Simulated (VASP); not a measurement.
These are LDA (Ceperley-Alder, Perdew-Zunger), VASP's LDA PAW potentials (set 64) (plane waves; VASP) values and carry that method's errors.

A VASP calculation is set up with these files.

File KPOINTS:
```
Automatic mesh
0
gamma
8 8 8
0 0 0
```

**INCAR**
```
ALGO  =  Normal
EDIFF  =  1E-6
EDIFFG  =  -0.02
ENCUT  =  500
IBRION  =  2
ISIF  =  3
ISMEAR  =  0
LASPH  =  .TRUE.
LCHARG  =  .FALSE.
LMAXMIX  =  4
LREAL  =  .FALSE.
LWAVE  =  .FALSE.
NELM  =  100
NSW  =  40
PREC  =  Accurate
PSTRESS  =  200
SIGMA  =  0.05
SYSTEM  =  GaSb
```

POSCAR:
```
GaSb
1
   -0.0000000000     2.8182223579     2.8182223579
    2.8182223579     0.0000000000     2.8182223579
    2.8182223579     2.8182223579    -0.0000000000
Ga Sb
1 1
Direct
  1.0000000000   1.0000000000   1.0000000000
  0.2500000000   0.2500000000   0.2500000000
```

POTCAR, in this order: Ga_d Sb (LDA.64 set). Program: vasp_std.

The run wrote:

### OSZICAR
```
       N       E                     dE             d eps       ncg     rms          rms(c)
DAV:   1     0.809803430389E+02    0.80980E+02   -0.88798E+03   762   0.181E+03
DAV:   2    -0.211668805622E+01   -0.83097E+02   -0.81208E+02   824   0.325E+02
DAV:   3    -0.821212200880E+01   -0.60954E+01   -0.60136E+01   909   0.761E+01
DAV:   4    -0.832118361843E+01   -0.10906E+00   -0.10903E+00   888   0.114E+01
DAV:   5    -0.832396142646E+01   -0.27778E-02   -0.27778E-02   891   0.164E+00    0.452E+00
DAV:   6    -0.817893830152E+01    0.14502E+00   -0.10526E-01  1020   0.620E+00    0.270E+00
DAV:   7    -0.811950068475E+01    0.59438E-01   -0.11157E-01   834   0.292E+00    0.387E-01
DAV:   8    -0.811953227206E+01   -0.31587E-04   -0.69511E-03   857   0.124E+00    0.179E-01
DAV:   9    -0.811953651144E+01   -0.42394E-05   -0.57195E-04   867   0.216E-01    0.579E-02
DAV:  10    -0.811952433387E+01    0.12178E-04   -0.25576E-05   907   0.527E-02    0.120E-02
DAV:  11    -0.811952658839E+01   -0.22545E-05   -0.48421E-06   864   0.193E-02    0.456E-03
DAV:  12    -0.811952652581E+01    0.62581E-07   -0.29043E-07   477   0.644E-03
   1 F= -.25312849E+01 E0= -.25312849E+01  d E =-.253128E+01
```

File OUTCAR:
```
------------------------ aborting loop because EDIFF is reached ----------------------------------------
  FORCE on cell =-STRESS in cart. coord.  units (eV):
  Direction    XX          YY          ZZ          XY          YZ          ZX
  --------------------------------------------------------------------------------------
  Total        5.5696941      5.5696941      5.5696941      0.0000000      0.0000000     -0.0000000
  in kB      199.3361956    199.3361956    199.3361956      0.0000000      0.0000000     -0.0000000
  external PRESSURE =      -0.6638044 kB  Pullay stress =     200.0000000 kB
  volume of cell :       44.77
      direct lattice vectors                 reciprocal lattice vectors
     0.000000000  2.818222358  2.818222358    -0.177416803  0.177416803  0.177416803
     2.818222358  0.000000000  2.818222358     0.177416803 -0.177416803  0.177416803
     2.818222358  2.818222358  0.000000000     0.177416803  0.177416803 -0.177416803
  FREE ENERGIE OF THE ION-ELECTRON SYSTEM (eV)
  ---------------------------------------------------
  free  energy   TOTEN  =        -8.1195265258 eV

  energy  without entropy=       -8.1195265252  energy(sigma->0) =       -8.11952653
  enthalpy is  TOTEN    =        -2.5312848884 eV   P V=        5.5882416374

 reached required accuracy - stopping structural energy minimisation
```
(Selected blocks of OUTCAR.)

The compound is GaSb, held in the zinc blende structure, which is not its stable phase at this pressure: real GaSb turns into a denser, metallic phase well below it. It was relaxed first under an external pressure of 20 GPa.
